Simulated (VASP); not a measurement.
Output of a VASP run:

File OSZICAR:
```
       N       E                     dE             d eps       ncg     rms          rms(c)
DAV:   1     0.866412313387E+02    0.86641E+02   -0.92233E+03  2288   0.152E+03
DAV:   2    -0.220136262477E+02   -0.10865E+03   -0.10452E+03  2654   0.342E+02
DAV:   3    -0.256174597163E+02   -0.36038E+01   -0.34644E+01  2900   0.543E+01
DAV:   4    -0.256730916953E+02   -0.55632E-01   -0.55530E-01  2684   0.621E+00
DAV:   5    -0.256739153190E+02   -0.82362E-03   -0.82324E-03  2923   0.607E-01    0.252E+01
DAV:   6    -0.222752589973E+02    0.33987E+01   -0.16239E+01  2491   0.321E+01    0.967E+00
DAV:   7    -0.222194920743E+02    0.55767E-01   -0.33501E-01  2506   0.526E+00    0.591E+00
DAV:   8    -0.221953561477E+02    0.24136E-01   -0.68691E-02  2470   0.255E+00    0.410E-01
DAV:   9    -0.221941009269E+02    0.12552E-02   -0.11365E-02  2617   0.703E-01    0.205E-01
DAV:  10    -0.221938403467E+02    0.26058E-03   -0.18469E-03  2585   0.397E-01    0.312E-02
DAV:  11    -0.221938270043E+02    0.13342E-04   -0.62454E-05  2673   0.882E-02    0.183E-02
DAV:  12    -0.221938245053E+02    0.24990E-05   -0.89572E-06  2712   0.312E-02    0.900E-03
DAV:  13    -0.221938241640E+02    0.34130E-06   -0.33697E-07  1255   0.752E-03
   1 F= -.21503431E+02 E0= -.21503255E+02  d E =-.215034E+02
```

OUTCAR:
```
------------------------ aborting loop because EDIFF is reached ----------------------------------------
  FORCE on cell =-STRESS in cart. coord.  units (eV):
  Direction    XX          YY          ZZ          XY          YZ          ZX
  --------------------------------------------------------------------------------------
  Total        0.6834802      0.6834802      0.6834802      0.0000000     -0.0000000      0.0000000
  in kB       49.4993629     49.4993629     49.4993629      0.0000000     -0.0000000      0.0000000
  external PRESSURE =      -0.5006371 kB  Pullay stress =      50.0000000 kB
  volume of cell :       22.12
      direct lattice vectors                 reciprocal lattice vectors
     0.000000000  2.228104918  2.228104918    -0.224405950  0.224405950  0.224405950
     2.228104918  0.000000000  2.228104918     0.224405950 -0.224405950  0.224405950
     2.228104918  2.228104918  0.000000000     0.224405950  0.224405950 -0.224405950
  FREE ENERGIE OF THE ION-ELECTRON SYSTEM (eV)
  ---------------------------------------------------
  free  energy   TOTEN  =       -22.1938241640 eV

  energy  without entropy=      -22.1932954076  energy(sigma->0) =      -22.19364791
  enthalpy is  TOTEN    =       -21.5034312440 eV   P V=        0.6903929201

 reached required accuracy - stopping structural energy minimisation
```
(Selected blocks of OUTCAR.)

**POSCAR**
```
TaC
1
    0.0000000000     2.2281049176     2.2281049176
    2.2281049176    -0.0000000000     2.2281049176
    2.2281049176     2.2281049176     0.0000000000
Ta C
1 1
Direct
  0.0000000000   0.0000000000   0.0000000000
  0.5000000000   0.5000000000   0.5000000000
```

**Question.** Reconstruct the remaining input files.

**Answer.** Several could match; the one computed here: the input of the run itself, PBE GGA, plane waves, VASP's PBE PAW potentials (set 64).

KPOINTS:
```
Automatic mesh
0
Gamma
14 14 14
0 0 0
```

**INCAR**
```
# general
SYSTEM =TaC
PREC   =Accurate
ENCUT  =620   # plane-wave cut-off (eV)
LREAL  =.False.   # projection in real space or not
LASPH  =.True.   # aspherical one-centre terms

# electronic loop
EDIFF  =1E-6   # SCF stop (eV)
NELM   =100
ALGO   =Normal
LMAXMIX=6   # l cut-off of mixed one-centre charges

# smearing
ISMEAR =1
SIGMA  =0.1

# functional
GGA    =PE   # PBE

# ions
IBRION =2   # conjugate gradients
NSW    =40   # most ionic steps
ISIF   =3   # ions, shape and volume
EDIFFG =-0.02   # ionic stop
PSTRESS=50

# output
LWAVE  =.False.
LCHARG =.False.
```

POTCAR, in this order: Ta_pv C (PBE.64 set). Program: vasp_std.

The compound is TaC in the rock salt structure. It was relaxed first under an external pressure of 5 GPa. The electron count is odd and the run is not spin-polarised, which forces a metal.
